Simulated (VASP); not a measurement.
# KLuS2 (I-42d) in VASP: single point with PBEsol

Aim: the single point of KLuS2 with PBEsol.

All numbers are computed with VASP 6.6.1; they aren't measurements. Logs are shortened: lines on timing, memory, paths and dates and some standing lists are left out, and cuts for length are marked.

**1. The cell of the first run**

It takes space group I-42d (No. 122, tetragonal). The conventional cell has a = 7.154 Å, b = 7.154 Å, c = 9.586 Å, α = 90.00°, β = 90.00°, γ = 90.00°. K (site symmetry -4) has 8 S at 3.13 to 4.22 Å and 4 K at 4.31 Å and 4 Lu at 4.31 Å within 4.4 Å. Lu (site symmetry -4) has 4 S at 2.52 Å within 3.3 Å. Within 3.3 Å of S (site symmetry 2) lie 2 Lu at 2.52 Å and 2 K at 3.13 Å.

**2. Single point, PBEsol**

INCAR

```
PREC = Accurate ; ENCUT = 600
EDIFF = 1E-6 ; ISMEAR = -1
SIGMA = 0.03 ; LREAL = F
LASPH = T ; NELM = 120
ALGO = Normal ; ISIF = 2
LWAVE = F ; LCHARG = T
GGA = PS ; LELF = T
LVHAR = T ; NBANDS = 56
GGA_COMPAT = F
```

KPOINTS

```
regular mesh
0
Gamma
  6 6 6
```

POSCAR

```
KLuS2
1.0
   -3.5771436932      3.5771436932      4.7928601997
    3.5771436932     -3.5771436932      4.7928601997
    3.5771436932      3.5771436932     -4.7928601997
K Lu S
2 2 4
Direct
    0.5000000000      0.5000000000      0.0000000000
    0.2500000000      0.7500000000      0.5000000000
    0.7500000000      0.2500000000      0.5000000000
    0.0000000000      0.0000000000      0.0000000000
    0.8750000000      0.9417262227      0.5667262227
    0.0582737773      0.6250000000      0.9332737773
    0.3750000000      0.3082737773      0.4332737773
    0.6917262227      0.1250000000      0.0667262227
```

Potentials or basis: VASP PAW PBE potentials, release 64 (K_sv, Lu, S).

The run is started by

```sh
> cat potpaw_PBE.64/K_sv/POTCAR potpaw_PBE.64/Lu/POTCAR potpaw_PBE.64/S/POTCAR > POTCAR
> mpirun -np 1 vasp_std > vasp.out
```

OUTCAR:

```text
PREC = Accurate
   ENCUT = 600
   EDIFF = 1E-6
   ISMEAR = -1
   LREAL = F
   LASPH = T
   NELM = 120
   ISIF = 2
   GGA = PS

 ion  position               nearest neighbor table
   1  0.500  0.500  0.000-   7 3.13   6 3.13   8 3.13   5 3.13
   2  0.250  0.750  0.500-   6 3.13   5 3.13   7 3.13   8 3.13
   3  0.750  0.250  0.500-   5 2.52   6 2.52   7 2.52   8 2.52
   4  0.000  0.000  0.000-   5 2.52   6 2.52   7 2.52   8 2.52
   5  0.875  0.942  0.567-   3 2.52   4 2.52   2 3.13   1 3.13
   6  0.058  0.625  0.933-   3 2.52   4 2.52   2 3.13   1 3.13
   7  0.375  0.308  0.433-   3 2.52   4 2.52   1 3.13   2 3.13
   8  0.692  0.125  0.067-   3 2.52   4 2.52   1 3.13   2 3.13

  LATTYP: Found a body centered tetragonal cell.
 ALAT       =     7.1542873864
 C/A-ratio  =     1.3398567714

  Lattice vectors:

 A1 = (  -3.5771436932,   3.5771436932,   4.7928601997)
 A2 = (   3.5771436932,  -3.5771436932,   4.7928601997)
 A3 = (   3.5771436932,   3.5771436932,  -4.7928601997)

Analysis of symmetry for initial positions (statically):
=====================================================================
 Subroutine PRICEL returns:
 Original cell was already a primitive cell.

 Routine SETGRP: Setting up the symmetry group for a
 body centered tetragonal supercell.

 Subroutine GETGRP returns: Found  8 space group operations
 (whereof  4 operations were pure point group operations)
 out of a pool of 16 trial point group operations.

The static configuration has the point symmetry S_4 .
 The point group associated with its full space group is D_2d.

Analysis of symmetry for dynamics (positions and initial velocities):
=====================================================================
 Subroutine PRICEL returns:
 Original cell was already a primitive cell.

 Routine SETGRP: Setting up the symmetry group for a
 body centered tetragonal supercell.

 Subroutine GETGRP returns: Found  8 space group operations
 (whereof  4 operations were pure point group operations)
 out of a pool of 16 trial point group operations.

The dynamic configuration has the point symmetry S_4 .
 The point group associated with its full space group is D_2d.

 Subroutine INISYM returns: Found  8 space group operations
[... 103 lines left out ...]
   ISPIN  =      1    spin polarized calculation?
   LNONCOLLINEAR =      F non collinear calculations
   LSORBIT =      F    spin-orbit coupling
   LASPH  =      T    aspherical Exc in radial PAW
   ENCUT  =  600.0 eV  44.10 Ry    6.64 a.u.  13.92 13.92 13.92*2*pi/ulx,y,z
   NELM   =    120;   NELMIN=  2; NELMDL= -5     # of ELM steps
   EDIFF  = 0.1E-05   stopping-criterion for ELM
   LREAL  =      F    real-space projection
   EDIFFG = 0.1E-04   stopping-criterion for IOM
   NSW    =      0    number of steps for IOM
   IBRION =     -1    ionic relax: 0-MD 1-quasi-New 2-CG
   NFREE  =      0    steps in history (QN), initial steepest desc. (CG)
   ISIF   =      2    stress and relaxation
   ISYM   =      2    0-nonsym 1-usesym 2-fastsym
   POTIM  = 0.5000    time-step for ionic-motion
   TEBEG  =    0.0;   TEEND  =   0.0 temperature during run
   PSTRESS=    0.0 pullay stress
   NELECT =      92.0000    total number of electrons
   NUPDOWN=      -1.0000    fix difference up-down
   EMIN   =  10.00;   EMAX   =-10.00  energy-range for DOS
   EFERMI =   0.00;   METHOD = LEGACY
   ISMEAR =    -1;   SIGMA  =   0.03  broadening in eV -4-tet -1-fermi 0-gaus
   EFERMI_NEDOS =   21; number of points for ismear=-14 and -15
   IALGO  =     38    algorithm
   IMIX   =      4    mixing-type and parameters
     AMIX     =   0.40;   BMIX     =  1.00
     AMIX_MAG =   1.60;   BMIX_MAG =  1.00
  volume/ion in A,a.u.               =      30.66       206.94
  Fermi-wavevector in a.u.,A,eV,Ry     =   1.180579  2.230970 18.963338  1.393766
  Thomas-Fermi vector in A             =   2.316868
   LORBIT       =      0    0 simple, 1 ext, 2 COOP (PROOUT), +10 PAW based schemes
   GGA     = PS    functional components
   LHFCALC =     F    Hartree Fock is set to
   AEXX    =    0.0000 exact exchange contribution
   IVDW    =     0    specifies the selected vdW correction
   LEPSILON=     F    determine dielectric tensor
   LRPA    =     F    only Hartree local field effects (RPA)
 non-spin polarized calculation
  energy-cutoff  :      600.00
  volume of cell :      245.32
 maximum number of plane-waves:      8218
   NGX = 27   NGY = 27   NGZ = 27

 number of electron      91.9999983 magnetization

 Free energy of the ion-electron system (eV)
  ---------------------------------------------------
  ext. energy  EPLUGINS =         0.00000000
  ---------------------------------------------------
  free energy    TOTEN  =       -42.62076540 eV

  energy without entropy =      -42.62076540  energy(sigma->0) =      -42.62076540

 E-fermi :   0.4678     XC(G=0):  -8.3632

 val. band max:       -0.1845142789   @ k =  -0.3333   0.3333   0.3333
 cond. band min:       2.9438097020   @ k =   0.0000   0.0000   0.0000
 fundamental gap:      3.1283239809
 Fermi energy:         0.4678422820

 k-point     1 :       0.0000    0.0000    0.0000
  band No.  band energies     occupation
      1     -54.5844      2.00000
      2     -54.5834      2.00000
      3     -28.6013      2.00000
      4     -28.5916      2.00000
      5     -25.3948      2.00000
      6     -25.3669      2.00000
[... 1405 lines left out ...]
     55       5.6694      0.00000
     56       5.8371      0.00000

 [... further k-points ...]
[... 5 lines left out ...]
  --------------------------------------------------------------------------------------
  -------------------------------------------------------------------------------------
  Total        0.2916557      0.2916557      0.1448174      0.0000000      0.0000000      0.0000000
  in kB        1.9048183      1.9048183      0.9458101      0.0000000      0.0000000      0.0000000
  external PRESSURE =       1.5851489 kB  Pullay stress =       0.0000000 kB

 VOLUME and BASIS-vectors are now :
 -----------------------------------------------------------------------------
  energy-cutoff  :      600.00
  volume of cell :      245.32
      direct lattice vectors                 reciprocal lattice vectors
    -3.577143693  3.577143693  4.792860200     0.000000000  0.139776325  0.104321841
     3.577143693 -3.577143693  4.792860200     0.139776325  0.000000000  0.104321841
     3.577143693  3.577143693 -4.792860200     0.139776325  0.139776325  0.000000000

 POSITION                                       TOTAL-FORCE (eV/Angst)
 -----------------------------------------------------------------------------------
      0.00000      0.00000      4.79286        -0.000000      0.000000     -0.000000
      3.57714      0.00000      2.39643        -0.000000      0.000000      0.000000
      0.00000      3.57714      2.39643        -0.000000      0.000000     -0.000000
      0.00000      0.00000      0.00000        -0.000000      0.000000     -0.000000
      2.26595      1.78857      5.99108        -0.024846      0.000000     -0.000000
      5.36572      1.31119     -1.19822        -0.000000      0.024846      0.000000
      1.31119      1.78857      1.19822         0.024846     -0.000000      0.000000
     -1.78857      2.26595      3.59465        -0.000000     -0.024846     -0.000000
 -----------------------------------------------------------------------------------
    total drift:                               -0.000003     -0.000003     -0.000002

  FREE ENERGIE OF THE ION-ELECTRON SYSTEM (eV)
  ---------------------------------------------------
  free  energy   TOTEN  =       -42.6207653962 eV

  energy  without entropy=      -42.6207653962  energy(sigma->0) =      -42.62076540
```

It took 9.1 min on 1 thread of Intel Xeon 6975P-C (Granite Rapids), shared host; peak memory 0.69 GiB.

Results:

```yaml
Free_energy: -42.6208 eV
Pressure: 0.2 GPa
Largest_force: 0.025 eV/Å
Band_gap_on_the_k_mesh: 3.13 eV (least direct gap 3.33 eV)
```

Forces on the atoms (eV/Å):
```
K    0.000  0.000  0.000
K    0.000  0.000  0.000
Lu   0.000  0.000  0.000
Lu   0.000  0.000  0.000
S   -0.025  0.000  0.000
S    0.000  0.025  0.000
S    0.025  0.000  0.000
S    0.000 -0.025  0.000
```

Stress tensor (GPa, compression positive):
```
0.19 0.00 0.00
0.00 0.19 0.00
0.00 0.00 0.09
```

Caveat: the PAW data sets were made with another functional, which shifts forces and pressure a little; spin-orbit coupling is left out, which moves the levels of the heavy elements. A k mesh can miss the band edges.
